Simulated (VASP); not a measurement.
# Band-edge properties of BiB, part 2 of 3

Wanted: where the band edges of BiB lie, how heavy the carriers are and how strain moves the gap. The cell is generated by rule, not measured, and may not be a known phase.

VASP 6.6.1, plane waves and PAW; the level of theory is named at each step.

So far, least gap on mesh and path (eV): step 3 (bands on a dense mesh, PBE) 0.537; step 5 (bands with spin-orbit coupling, PBE, spin-orbit coupling) 0.343.

The structure was built from a prototype and need not be the compound's stable phase.

**8. Bands on the mesh of the strain series**

The unstrained gap is taken on the mesh of the strained cells, so that mesh errors cancel.

The input, INCAR:

```
SYSTEM = BiB
PREC = Accurate
ENCUT = 420
EDIFF = 1E-06
NELM = 100
ISMEAR = 0
SIGMA = 0.02
LREAL = .FALSE.
ALGO = Normal
GGA = PE
NBANDS = 21
LORBIT = 11
LWAVE = .FALSE.
LCHARG = .FALSE.
KPAR = 4
ISIF = 2
```

The input, POSCAR:

```
BiB
1.0
    0.0000000000      2.7135500000      2.7135500000
    2.7135500000      0.0000000000      2.7135500000
    2.7135500000      2.7135500000      0.0000000000
B Bi
1 1
Direct
    0.0000000000      0.0000000000      0.0000000000
    0.2500000000      0.2500000000      0.2500000000
```

The input, KPOINTS:

```
Automatic mesh
0
Gamma
10 10 10
0 0 0
```

The input, KPOINTS_OPT:

```
Line mode
16
Line-mode
Reciprocal
  0.00000000   0.00000000   0.00000000 GAMMA
  0.50000000   0.00000000   0.50000000 X

  0.50000000   0.00000000   0.50000000 X
  0.50000000   0.25000000   0.75000000 W

  0.50000000   0.25000000   0.75000000 W
  0.37500000   0.37500000   0.75000000 K

  0.37500000   0.37500000   0.75000000 K
  0.00000000   0.00000000   0.00000000 GAMMA

  0.00000000   0.00000000   0.00000000 GAMMA
  0.50000000   0.50000000   0.50000000 L

  0.50000000   0.50000000   0.50000000 L
  0.62500000   0.25000000   0.62500000 U

  0.62500000   0.25000000   0.62500000 U
  0.50000000   0.25000000   0.75000000 W

  0.50000000   0.25000000   0.75000000 W
  0.50000000   0.50000000   0.50000000 L

  0.50000000   0.50000000   0.50000000 L
  0.37500000   0.37500000   0.75000000 K

  0.62500000   0.25000000   0.62500000 U
  0.50000000   0.00000000   0.50000000 X
```

The projector-augmented-wave data sets are B and Bi_d (PBE family, release 64).

Started as:

```bash
$ mpirun -np 4 vasp_std
```

Elapsed: 14 s, on 4 MPI ranks of AMD EPYC 9R45, shared host; peak memory 0.63 GiB; 52 s of CPU time.

This step gave:

```yaml
scf_cycles: 12
bands: 21
irreducible_k_points: 47
free_energy_toten: -8.970 eV
fermi_energy: 7.664 eV
pressure: 4.282 GPa
least_gap_on_mesh_and_path: 0.5375 eV
least_direct_gap_on_mesh_and_path: 0.5376 eV
```

Electronic bands along the path, in eV, zero at the valence-band top; v1 is the highest filled band, c1 the lowest empty one:

| point | v3 | v2 | v1 | c1 | c2 | c3 | c4 |
| --- | --- | --- | --- | --- | --- | --- | --- |
| Γ | 0.00 | 0.00 | 0.00 | 0.54 | 2.86 | 2.86 | 2.86 |
| 0.47 of the way | -4.14 | -2.18 | -2.18 | 1.15 | 2.65 | 5.71 | 5.71 |
| X | -7.99 | -3.60 | -3.60 | 0.86 | 0.96 | 8.50 | 8.90 |
| 0.53 of the way | -7.82 | -4.26 | -4.03 | 2.12 | 2.15 | 7.19 | 7.40 |
| W | -7.64 | -4.73 | -4.31 | 3.42 | 3.89 | 5.22 | 6.16 |
| 0.53 of the way | -7.66 | -4.93 | -3.63 | 2.18 | 3.73 | 6.18 | 6.93 |
| K | -7.68 | -5.03 | -3.07 | 1.32 | 3.70 | 7.23 | 7.45 |
| 0.47 of the way | -5.43 | -3.54 | -1.17 | 2.06 | 4.29 | 4.48 | 4.56 |
| Γ | 0.00 | 0.00 | 0.00 | 0.54 | 2.86 | 2.86 | 2.86 |
| 0.47 of the way | -4.42 | -0.94 | -0.94 | 0.94 | 3.91 | 3.91 | 4.65 |
| L | -7.89 | -1.67 | -1.67 | 0.54 | 4.23 | 4.23 | 6.02 |
| 0.47 of the way | -7.67 | -3.70 | -2.21 | 1.76 | 3.82 | 5.27 | 6.57 |
| U | -7.68 | -5.03 | -3.07 | 1.32 | 3.70 | 7.23 | 7.45 |
| 0.47 of the way | -7.66 | -4.93 | -3.63 | 2.18 | 3.73 | 6.18 | 6.93 |
| W | -7.64 | -4.73 | -4.31 | 3.42 | 3.89 | 5.22 | 6.16 |
| 0.53 of the way | -7.62 | -3.98 | -2.55 | 2.26 | 3.54 | 5.33 | 6.92 |
| L | -7.89 | -1.67 | -1.67 | 0.54 | 4.23 | 4.23 | 6.02 |
| 0.53 of the way | -7.62 | -4.03 | -2.34 | 1.77 | 3.94 | 5.53 | 6.56 |
| K | -7.68 | -5.03 | -3.07 | 1.32 | 3.70 | 7.23 | 7.45 |
| jump to U | -7.68 | -5.03 | -3.07 | 1.32 | 3.70 | 7.23 | 7.45 |
| 0.47 of the way | -7.90 | -4.29 | -3.44 | 1.03 | 2.02 | 7.93 | 8.28 |
| X | -7.99 | -3.60 | -3.60 | 0.86 | 0.96 | 8.50 | 8.90 |

Of the projections kept (B, Bi), the largest for each band there; the rest of the weight can lie on other orbitals:

| point | v3 | v2 | v1 | c1 | c2 | c3 | c4 |
| --- | --- | --- | --- | --- | --- | --- | --- |
| Γ | B 0.55 | B 0.55 | B 0.55 | B 0.64 | Bi 0.83 | Bi 0.83 | Bi 0.83 |
| X | B 0.58 | Bi 0.60 | Bi 0.60 | Bi 0.58 | Bi 0.53 | B 0.90 | B 0.55 |
| W | B 0.62 | Bi 0.69 | Bi 0.60 | B 0.72 | B 0.71 | Bi 0.66 | Bi 0.98 |
| K | B 0.59 | Bi 0.66 | Bi 0.59 | Bi 0.54 | B 0.68 | Bi 0.52 | Bi 0.60 |
| Γ | B 0.55 | B 0.55 | B 0.55 | B 0.64 | Bi 0.83 | Bi 0.83 | Bi 0.83 |
| L | Bi 0.53 | Bi 0.55 | Bi 0.55 | B 0.55 | Bi 0.72 | Bi 0.72 | B 0.74 |

The path shows a direct gap of 0.54 eV (valence top at Γ, conduction bottom at Γ).

**9. Strained cell, atoms relaxed, strain hydrostatic -0.5 %**

Strain can move atoms inside the cell where symmetry leaves them free, so a relaxation comes before the gap is read.

Edit INCAR of step 8 so:

```diff
@@ -10,3 +10,3 @@
 GGA = PE
-NBANDS = 21
+NBANDS = 15
 LORBIT = 11
@@ -15,2 +15,5 @@
 KPAR = 4
+IBRION = 2
+NSW = 30
 ISIF = 2
+EDIFFG = -0.003
```

The input, POSCAR:

```
BiB
1.0
    0.0000000000      2.6999822500      2.6999822500
    2.6999822500      0.0000000000      2.6999822500
    2.6999822500      2.6999822500      0.0000000000
B Bi
1 1
Direct
    0.0000000000      0.0000000000      0.0000000000
    0.2500000000      0.2500000000      0.2500000000
```

KPOINTS is that of step 8.

Started as:

```bash
$ mpirun -np 4 vasp_std
```

Wall time 4.2 s (4 MPI ranks); peak memory 0.55 GiB.

The forces vanish from the start, and no atom moves.

Numbers from this step:

* SCF cycles: 13
* bands: 15
* free energy (TOTEN): -8.951 eV
* Fermi energy: 7.9 eV
* pressure: 5.734 GPa
* conduction bottom at k: 0.5, 0, 0
* gap on the k-mesh: 0.5971 eV
* least direct gap on the k-mesh: 0.6506 eV

**10. Bands of the strained cell, strain hydrostatic -0.5 %**

The gap is read at the strained, relaxed geometry.

Edit INCAR of step 9 so:

```diff
@@ -10,3 +10,3 @@
 GGA = PE
-NBANDS = 15
+NBANDS = 21
 LORBIT = 11
@@ -15,5 +15,2 @@
 KPAR = 4
-IBRION = 2
-NSW = 30
 ISIF = 2
-EDIFFG = -0.003
```

POSCAR is that of step 9.

KPOINTS is that of step 9.

KPOINTS_OPT is that of step 8.

Started as:

```bash
$ mpirun -np 4 vasp_std
```

Wall time 14 s (4 MPI ranks); peak memory 0.63 GiB.

Numbers from this step:

```yaml
scf_cycles: 12
bands: 21
fermi_energy: 7.929 eV
pressure: 5.714 GPa
least_gap_on_mesh_and_path: 0.5968 eV
least_direct_gap_on_mesh_and_path: 0.6505 eV
```

Electronic bands along the path, in eV, zero at the valence-band top; v1 is the highest filled band, c1 the lowest empty one:

| point | v3 | v2 | v1 | c1 | c2 | c3 | c4 |
| --- | --- | --- | --- | --- | --- | --- | --- |
| Γ | 0.00 | 0.00 | 0.00 | 0.65 | 2.88 | 2.88 | 2.88 |
| 0.47 of the way | -4.14 | -2.22 | -2.22 | 1.15 | 2.68 | 5.77 | 5.77 |
| X | -8.07 | -3.66 | -3.66 | 0.85 | 0.95 | 8.55 | 9.02 |
| 0.47 of the way | -7.93 | -4.22 | -4.02 | 1.89 | 1.90 | 7.60 | 7.67 |
| W | -7.71 | -4.82 | -4.39 | 3.47 | 3.89 | 5.29 | 6.18 |
| 0.47 of the way | -7.72 | -4.99 | -3.82 | 2.41 | 3.77 | 6.07 | 6.85 |
| K | -7.75 | -5.12 | -3.12 | 1.32 | 3.73 | 7.29 | 7.51 |
| 0.47 of the way | -5.46 | -3.60 | -1.19 | 2.12 | 4.33 | 4.52 | 4.57 |
| Γ | 0.00 | 0.00 | 0.00 | 0.65 | 2.88 | 2.88 | 2.88 |
| 0.47 of the way | -4.45 | -0.96 | -0.96 | 0.99 | 3.95 | 3.95 | 4.69 |
| L | -7.99 | -1.69 | -1.69 | 0.60 | 4.26 | 4.26 | 6.02 |
| 0.53 of the way | -7.71 | -4.09 | -2.38 | 1.80 | 3.96 | 5.57 | 6.62 |
| U | -7.75 | -5.12 | -3.12 | 1.32 | 3.73 | 7.29 | 7.51 |
| 0.53 of the way | -7.72 | -4.99 | -3.82 | 2.41 | 3.77 | 6.07 | 6.85 |
| W | -7.71 | -4.82 | -4.39 | 3.47 | 3.89 | 5.29 | 6.18 |
| 0.47 of the way | -7.64 | -4.36 | -2.84 | 2.51 | 3.58 | 5.40 | 7.28 |
| L | -7.99 | -1.69 | -1.69 | 0.60 | 4.26 | 4.26 | 6.02 |
| 0.47 of the way | -7.76 | -3.75 | -2.25 | 1.80 | 3.83 | 5.31 | 6.63 |
| K | -7.75 | -5.12 | -3.12 | 1.32 | 3.73 | 7.29 | 7.51 |
| jump to U | -7.75 | -5.12 | -3.12 | 1.32 | 3.73 | 7.29 | 7.51 |
| 0.47 of the way | -7.97 | -4.37 | -3.50 | 1.02 | 2.03 | 7.99 | 8.37 |
| X | -8.07 | -3.66 | -3.66 | 0.85 | 0.95 | 8.55 | 9.02 |

Of the projections kept (B, Bi), the largest for each band there; the rest of the weight can lie on other orbitals:

| point | v3 | v2 | v1 | c1 | c2 | c3 | c4 |
| --- | --- | --- | --- | --- | --- | --- | --- |
| Γ | B 0.56 | B 0.56 | B 0.56 | B 0.64 | Bi 0.84 | Bi 0.84 | Bi 0.84 |
| X | B 0.58 | Bi 0.60 | Bi 0.60 | Bi 0.58 | Bi 0.54 | B 0.90 | B 0.55 |
| W | B 0.61 | Bi 0.69 | Bi 0.60 | B 0.72 | B 0.70 | Bi 0.66 | Bi 0.97 |
| K | B 0.58 | Bi 0.66 | Bi 0.59 | Bi 0.54 | B 0.67 | Bi 0.52 | Bi 0.57 |
| Γ | B 0.56 | B 0.56 | B 0.56 | B 0.64 | Bi 0.84 | Bi 0.84 | Bi 0.84 |
| L | Bi 0.53 | Bi 0.55 | Bi 0.55 | B 0.55 | Bi 0.72 | Bi 0.72 | B 0.73 |

On this path the gap is indirect, 0.60 eV, with the valence top at Γ and the conduction bottom at L. The least direct gap is 0.65 eV.

**11. Strained cell, atoms relaxed, strain hydrostatic 0.5 %**

Edit INCAR of step 10 so:

```diff
@@ -10,3 +10,3 @@
 GGA = PE
-NBANDS = 21
+NBANDS = 15
 LORBIT = 11
@@ -15,2 +15,5 @@
 KPAR = 4
+IBRION = 2
+NSW = 30
 ISIF = 2
+EDIFFG = -0.003
```

The input, POSCAR:

```
BiB
1.0
    0.0000000000      2.7271177500      2.7271177500
    2.7271177500      0.0000000000      2.7271177500
    2.7271177500      2.7271177500      0.0000000000
B Bi
1 1
Direct
    0.0000000000      0.0000000000      0.0000000000
    0.2500000000      0.2500000000      0.2500000000
```

KPOINTS is that of step 10.

Started as:

```bash
$ mpirun -np 4 vasp_std
```

The job ended after 4 s (4 MPI ranks; peak memory 0.54 GiB).

The forces vanish from the start, and no atom moves.

**12. Bands of the strained cell, strain hydrostatic 0.5 %**

Edit INCAR of step 11 so:

```diff
@@ -10,3 +10,3 @@
 GGA = PE
-NBANDS = 15
+NBANDS = 21
 LORBIT = 11
@@ -15,5 +15,2 @@
 KPAR = 4
-IBRION = 2
-NSW = 30
 ISIF = 2
-EDIFFG = -0.003
```

POSCAR is that of step 11.

KPOINTS is that of step 11.

KPOINTS_OPT is that of step 10.

Started as:

```bash
$ mpirun -np 4 vasp_std
```

Elapsed: 15 s, on 4 MPI ranks; peak memory 0.64 GiB.

The run ends at a pressure of 2.95 GPa.

**13. Strained cell, atoms relaxed, strain along x -0.5 %**

Edit INCAR of step 12 so:

```diff
@@ -10,3 +10,3 @@
 GGA = PE
-NBANDS = 21
+NBANDS = 15
 LORBIT = 11
@@ -15,2 +15,5 @@
 KPAR = 4
+IBRION = 2
+NSW = 30
 ISIF = 2
+EDIFFG = -0.003
```

The input, POSCAR:

```
BiB
1.0
    0.0000000000      2.7135500000      2.7135500000
    2.6999822500      0.0000000000      2.7135500000
    2.6999822500      2.7135500000      0.0000000000
B Bi
1 1
Direct
    0.0000000000      0.0000000000      0.0000000000
    0.2500000000      0.2500000000      0.2500000000
```

KPOINTS is that of step 12.

Started as:

```bash
$ mpirun -np 4 vasp_std
```

The job ended after 8 s (4 MPI ranks; peak memory 0.63 GiB; 30 s of CPU time).

The run keeps the 8 symmetry operations of its start, so it cannot find a distortion of lower symmetry.

The forces vanish from the start, and no atom moves.

**14. Bands of the strained cell, strain along x -0.5 %**

Edit INCAR of step 13 so:

```diff
@@ -10,3 +10,3 @@
 GGA = PE
-NBANDS = 15
+NBANDS = 21
 LORBIT = 11
@@ -15,5 +15,2 @@
 KPAR = 4
-IBRION = 2
-NSW = 30
 ISIF = 2
-EDIFFG = -0.003
```

POSCAR is that of step 13.

KPOINTS is that of step 13.

The input, KPOINTS_OPT:

```
Line mode
16
Line-mode
Reciprocal
  0.00000000   0.00000000   0.00000000 GAMMA
  0.50000000   0.00000000   0.50000000 X

  0.50000000   0.00000000   0.50000000 X
  0.75251888   0.25251888   0.50000000 Y

  0.75251888   0.25251888   0.50000000 Y
  0.75251888   0.37625944   0.37625944 S

  0.75251888   0.37625944   0.37625944 S
  0.00000000   0.00000000   0.00000000 GAMMA

  0.00000000   0.00000000   0.00000000 GAMMA
  0.00000000  -0.50000000  -0.50000000 Z

  0.00000000  -0.50000000  -0.50000000 Z
  0.24748112  -0.37625944  -0.37625944 S1

  0.24748112  -0.37625944  -0.37625944 S1
  0.50000000   0.00000000   0.00000000 N

  0.50000000   0.00000000   0.00000000 N
  0.50000000  -0.25000000   0.25000000 P

  0.50000000  -0.25000000   0.25000000 P
  0.24748112  -0.50000000  -0.25251888 Y1

  0.24748112  -0.50000000  -0.25251888 Y1
  0.00000000  -0.50000000  -0.50000000 Z

  0.50000000   0.00000000   0.50000000 X
  0.50000000  -0.25000000   0.25000000 P
```

Started as:

```bash
$ mpirun -np 4 vasp_std
```

Run time: 19 s. Hardware: 4 MPI ranks; peak memory 0.8 GiB.

The run ends at a pressure of 4.75 GPa.

**15. Strained cell, atoms relaxed, strain along x 0.5 %**

Edit INCAR of step 14 so:

```diff
@@ -10,3 +10,3 @@
 GGA = PE
-NBANDS = 21
+NBANDS = 15
 LORBIT = 11
@@ -15,2 +15,5 @@
 KPAR = 4
+IBRION = 2
+NSW = 30
 ISIF = 2
+EDIFFG = -0.003
```

The input, POSCAR:

```
BiB
1.0
    0.0000000000      2.7135500000      2.7135500000
    2.7271177500      0.0000000000      2.7135500000
    2.7271177500      2.7135500000      0.0000000000
B Bi
1 1
Direct
    0.0000000000      0.0000000000      0.0000000000
    0.2500000000      0.2500000000      0.2500000000
```

KPOINTS is that of step 14.

Started as:

```bash
$ mpirun -np 4 vasp_std
```

It took 8 s on 4 MPI ranks; peak memory 0.62 GiB.

The forces vanish from the start, and no atom moves.

**16. Bands of the strained cell, strain along x 0.5 %**

Edit INCAR of step 15 so:

```diff
@@ -10,3 +10,3 @@
 GGA = PE
-NBANDS = 15
+NBANDS = 21
 LORBIT = 11
@@ -15,5 +15,2 @@
 KPAR = 4
-IBRION = 2
-NSW = 30
 ISIF = 2
-EDIFFG = -0.003
```

POSCAR is that of step 15.

KPOINTS is that of step 15.

The input, KPOINTS_OPT:

```
Line mode
16
Line-mode
Reciprocal
  0.00000000   0.00000000   0.00000000 GAMMA
  0.50000000   0.00000000   0.50000000 X

  0.50000000   0.00000000   0.50000000 X
  0.25248137  -0.24751863   0.50000000 Y

  0.25248137  -0.24751863   0.50000000 Y
  0.00000000  -0.37375931   0.37375931 S

  0.00000000  -0.37375931   0.37375931 S
  0.00000000   0.00000000   0.00000000 GAMMA

  0.00000000   0.00000000   0.00000000 GAMMA
  0.00000000   0.50000000   0.50000000 Z

  0.00000000   0.50000000   0.50000000 Z
  0.00000000   0.37375931   0.62624069 S1

  0.00000000   0.37375931   0.62624069 S1
  0.00000000   0.00000000   0.50000000 N

  0.00000000   0.00000000   0.50000000 N
  0.50000000   0.25000000   0.75000000 P

  0.50000000   0.25000000   0.75000000 P
  0.25248137   0.50000000   0.75248137 Y1

  0.25248137   0.50000000   0.75248137 Y1
  0.00000000   0.50000000   0.50000000 Z

  0.50000000   0.00000000   0.50000000 X
  0.50000000   0.25000000   0.75000000 P
```

Started as:

```bash
$ mpirun -np 4 vasp_std
```

The job ended after 19 s (4 MPI ranks; peak memory 0.8 GiB; 75 s of CPU time).

Within 0.02 Å the cell has space group F-43m; at a tight tolerance a small distortion makes it I-4m2.

The electronic bands at the labelled points (eV, zero at the valence-band top; v1 is the highest filled band, c1 the lowest empty one):

| point | v3 | v2 | v1 | c1 | c2 | c3 | c4 |
| --- | --- | --- | --- | --- | --- | --- | --- |
| Γ | -0.04 | 0.00 | 0.00 | 0.49 | 2.83 | 2.83 | 2.86 |
| 0.47 of the way | -4.14 | -2.19 | -2.18 | 1.13 | 2.62 | 5.64 | 5.72 |
| X | -7.97 | -3.61 | -3.60 | 0.84 | 0.93 | 8.48 | 8.82 |
| 0.47 of the way | -7.84 | -4.13 | -3.95 | 1.84 | 1.84 | 7.55 | 7.62 |
| Y | -7.64 | -4.72 | -4.30 | 3.41 | 3.89 | 5.22 | 6.16 |
| 0.53 of the way | -7.66 | -4.93 | -3.61 | 2.22 | 3.77 | 6.11 | 6.90 |
| S | -7.68 | -5.03 | -3.03 | 1.34 | 3.74 | 7.17 | 7.43 |
| 0.53 of the way | -4.82 | -3.04 | -0.88 | 1.95 | 3.94 | 4.04 | 4.66 |
| Γ | -0.04 | 0.00 | 0.00 | 0.49 | 2.83 | 2.83 | 2.86 |
| 0.53 of the way | -4.82 | -2.48 | -2.48 | 1.01 | 2.48 | 6.21 | 6.21 |
| Z | -8.00 | -3.57 | -3.57 | 0.88 | 0.98 | 8.43 | 8.85 |
| 0.53 of the way | -7.90 | -4.28 | -3.41 | 1.05 | 2.06 | 7.87 | 8.23 |
| S1 | -7.68 | -5.03 | -3.03 | 1.34 | 3.74 | 7.17 | 7.43 |
| 0.47 of the way | -7.62 | -4.04 | -2.31 | 1.78 | 3.91 | 5.50 | 6.53 |
| N | -7.88 | -1.69 | -1.65 | 0.51 | 4.19 | 4.23 | 6.01 |
| 0.53 of the way | -7.55 | -4.28 | -2.79 | 2.41 | 3.54 | 5.31 | 7.20 |
| P | -7.63 | -4.72 | -4.30 | 3.37 | 3.85 | 5.13 | 6.09 |
| 0.47 of the way | -7.67 | -5.01 | -3.10 | 1.30 | 3.65 | 7.11 | 7.40 |
| Y1 | -7.64 | -4.72 | -4.30 | 3.41 | 3.89 | 5.22 | 6.16 |
| 0.53 of the way | -7.86 | -4.12 | -3.94 | 1.92 | 1.92 | 7.46 | 7.55 |
| Z | -8.00 | -3.57 | -3.57 | 0.88 | 0.98 | 8.43 | 8.85 |
| jump to X | -7.97 | -3.61 | -3.60 | 0.84 | 0.93 | 8.48 | 8.82 |
| 0.47 of the way | -7.84 | -4.14 | -3.95 | 1.84 | 1.85 | 7.44 | 7.56 |
| P | -7.63 | -4.72 | -4.30 | 3.37 | 3.85 | 5.13 | 6.09 |

Of the projections kept (B, Bi), the largest for each band there; the rest of the weight can lie on other orbitals:

| point | v3 | v2 | v1 | c1 | c2 | c3 | c4 |
| --- | --- | --- | --- | --- | --- | --- | --- |
| Γ | B 0.55 | B 0.55 | B 0.55 | B 0.64 | Bi 0.83 | Bi 0.83 | Bi 0.83 |
| X | B 0.58 | Bi 0.60 | Bi 0.60 | Bi 0.58 | Bi 0.52 | B 0.90 | B 0.55 |
| Y | B 0.62 | Bi 0.69 | Bi 0.60 | B 0.72 | B 0.71 | Bi 0.66 | Bi 0.98 |
| S | B 0.59 | Bi 0.66 | Bi 0.59 | Bi 0.54 | B 0.68 | Bi 0.52 | Bi 0.61 |
| Γ | B 0.55 | B 0.55 | B 0.55 | B 0.64 | Bi 0.83 | Bi 0.83 | Bi 0.83 |
| Z | B 0.58 | Bi 0.60 | Bi 0.60 | Bi 0.58 | Bi 0.53 | B 0.90 | B 0.55 |

**17. Deformation of the gap**

This step: gap under strain, PBE; plane waves and PAW; invented cell (VASP 6.6.1).

The slopes are differences of the gaps above.

Derived from the runs above.

Linear strain along the axis, or along all three; slopes differ where strain splits an edge or moves it to another point. Gap under strain:

| strain | gap at -0.5 % (eV) | gap unstrained (eV) | gap at +0.5 % (eV) | slope under compression (eV per unit strain) | slope under tension (eV per unit strain) |
| --- | --- | --- | --- | --- | --- |
| hydrostatic | 0.5968 | 0.5375 | 0.4247 | -11.86 | -22.56 |
| along x | 0.5301 | 0.5375 | 0.4862 | 1.48 | -10.26 |

**18. Orbitals for bands with HSE06**

This step: PBE; plane waves and PAW (B, Bi_d); invented cell (VASP 6.6.1).

The hybrid starts from PBE orbitals, which saves many expensive cycles.

The input, INCAR:

```
SYSTEM = BiB
PREC = Accurate
ENCUT = 420
EDIFF = 1E-05
NELM = 100
ISMEAR = 0
SIGMA = 0.02
LREAL = .FALSE.
ALGO = Normal
GGA = PE
NBANDS = 15
LORBIT = 11
LWAVE = .TRUE.
LCHARG = .FALSE.
KPAR = 4
```

The input, POSCAR:

```
BiB
1.0
    0.0000000000      2.7135500000      2.7135500000
    2.7135500000      0.0000000000      2.7135500000
    2.7135500000      2.7135500000      0.0000000000
B Bi
1 1
Direct
    0.0000000000      0.0000000000      0.0000000000
    0.2500000000      0.2500000000      0.2500000000
```

The input, KPOINTS:

```
Automatic mesh
0
Gamma
6 6 6
0 0 0
```

Started as:

```bash
$ mpirun -np 4 vasp_std
```

Wall time 2.2 s (4 MPI ranks); peak memory 0.49 GiB; 6.5 s of CPU time.

(Part 2 of 3 ends here.)

[Lines on the potential files, build, host, timing and source positions are cut from VASP's logs without a mark.]

[Logs are printed without paths, hosts, clocks, repeated set-up lines and the standing remarks that a program may print on its own settings, such as how far it seeks lower states.]

[Hosts, paths, dates, database ids (printed as entryN), source tags and the programs' standing remarks are cut or masked in the printed files.]

[In band tables of VASP the shares of atoms and orbitals are scaled to a sum of 1 inside the atoms' spheres.]
